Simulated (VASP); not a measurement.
Given:

```xyz
2
Lattice="0.0000 3.1800 3.1800 3.1800 0.0000 3.1800 3.1800 3.1800 0.0000" Properties=species:S:1:pos:R:3 pbc="T T T"
Ca     0.0000     0.0000     0.0000
Te     3.1800     3.1800     3.1800
```

Calculation: G0W0 on PBE orbitals, VASP's PBE PAW potentials (set 64) (plane waves; VASP). Numerical set-up: PREC = Normal, 500 eV cut-off, 4×4×4 Γ-centred mesh, Gaussian smearing of 0.010 eV, potentials Ca_sv_GW Te_GW.

The mesh is coarse and the basis finite, so the quasiparticle values are not converged.

NBANDS = 160, ENCUTGW = 200 eV, NOMEGA = 64. The PBE levels (eV) that the step starts from are:

| state | KS energy | filling |
|---|---|---|
| k1 (0.00, 0.00, 0.00), band 5 | -5.74 | 2 |
| k1 (0.00, 0.00, 0.00), band 6 | 4.72 | 2 |
| k1 (0.00, 0.00, 0.00), band 7 | 4.72 | 2 |
| k1 (0.00, 0.00, 0.00), band 8 | 4.72 | 2 |
| k1 (0.00, 0.00, 0.00), band 9 | 7.67 | 0 |
| k1 (0.00, 0.00, 0.00), band 10 | 7.67 | 0 |
| k1 (0.00, 0.00, 0.00), band 11 | 7.67 | 0 |
| k1 (0.00, 0.00, 0.00), band 12 | 7.84 | 0 |
| k8 (-0.25, 0.50, 0.25), band 5 | -4.96 | 2 |
| k8 (-0.25, 0.50, 0.25), band 6 | 2.54 | 2 |
| k8 (-0.25, 0.50, 0.25), band 7 | 2.54 | 2 |
| k8 (-0.25, 0.50, 0.25), band 8 | 2.92 | 2 |
| k8 (-0.25, 0.50, 0.25), band 9 | 8.36 | 0 |
| k8 (-0.25, 0.50, 0.25), band 10 | 8.36 | 0 |
| k8 (-0.25, 0.50, 0.25), band 11 | 8.58 | 0 |
| k8 (-0.25, 0.50, 0.25), band 12 | 9.51 | 0 |

Question: Give the quasiparticle energies and renormalisation factors Z.

Answer: 
```csv
state,QP energy (eV),Z
"k1 (0.00, 0.00, 0.00), band 5",-6.57,0.70
"k1 (0.00, 0.00, 0.00), band 6",3.94,0.77
"k1 (0.00, 0.00, 0.00), band 7",3.94,0.77
"k1 (0.00, 0.00, 0.00), band 8",3.94,0.77
"k1 (0.00, 0.00, 0.00), band 9",8.73,0.75
"k1 (0.00, 0.00, 0.00), band 10",8.73,0.75
"k1 (0.00, 0.00, 0.00), band 11",8.73,0.75
"k1 (0.00, 0.00, 0.00), band 12",8.22,0.78
"k8 (-0.25, 0.50, 0.25), band 5",-5.69,0.71
"k8 (-0.25, 0.50, 0.25), band 6",1.64,0.74
"k8 (-0.25, 0.50, 0.25), band 7",1.64,0.74
"k8 (-0.25, 0.50, 0.25), band 8",2.11,0.75
"k8 (-0.25, 0.50, 0.25), band 9",9.45,0.74
"k8 (-0.25, 0.50, 0.25), band 10",9.45,0.74
"k8 (-0.25, 0.50, 0.25), band 11",9.54,0.75
"k8 (-0.25, 0.50, 0.25), band 12",11.23,0.72
```
On the mesh the gap opens from 1.51 to 2.90 eV.

The compound is CaTe in the rock salt structure. The cell was not relaxed at this level. The k-mesh is coarse (spacing up to 0.43 per Å, 2π included), so the numbers may not be converged in it.
